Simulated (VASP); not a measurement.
Input:

```xyz
8
Lattice="3.5932 0.0000 0.0000 -1.7966 3.1118 0.0000 0.0000 0.0000 16.0147" Properties=species:S:1:pos:R:3 pbc="T T T"
Ga     0.0250     2.0323     5.2196
Ga     1.8034     1.0471    10.8300
Ga     1.7833     1.1005    13.1722
Ga     0.0513     2.1070     2.7243
S     -0.0243     2.0059    14.3581
S      1.7977     1.0100     1.7154
S      1.7992     0.9932     6.2892
S     -0.0490     2.1514     9.7498
```

Calculation: PBEsol GGA, VASP's PBE PAW potentials (set 64) (plane waves; VASP). Run with 300 eV cut-off, 6×6×1 Γ-centred mesh, Gaussian smearing of 0.010 eV, potentials Ga_d S.

At this cut-off the stress carries a Pulay error, which pulls relaxed volumes low.

Q: Give the stress tensor in GPa (positive for a compressed cell).

A: 
```
-1.41  -0.09  -0.33
-0.09  -0.78   0.83
-0.33   0.83   0.23
```
The pressure is its mean diagonal, -0.65 GPa.

The structure comes from a computed database's GaS entry; how it stands against other phases isn't given here. The cell was not relaxed at this level, atoms are displaced from their ideal sites.
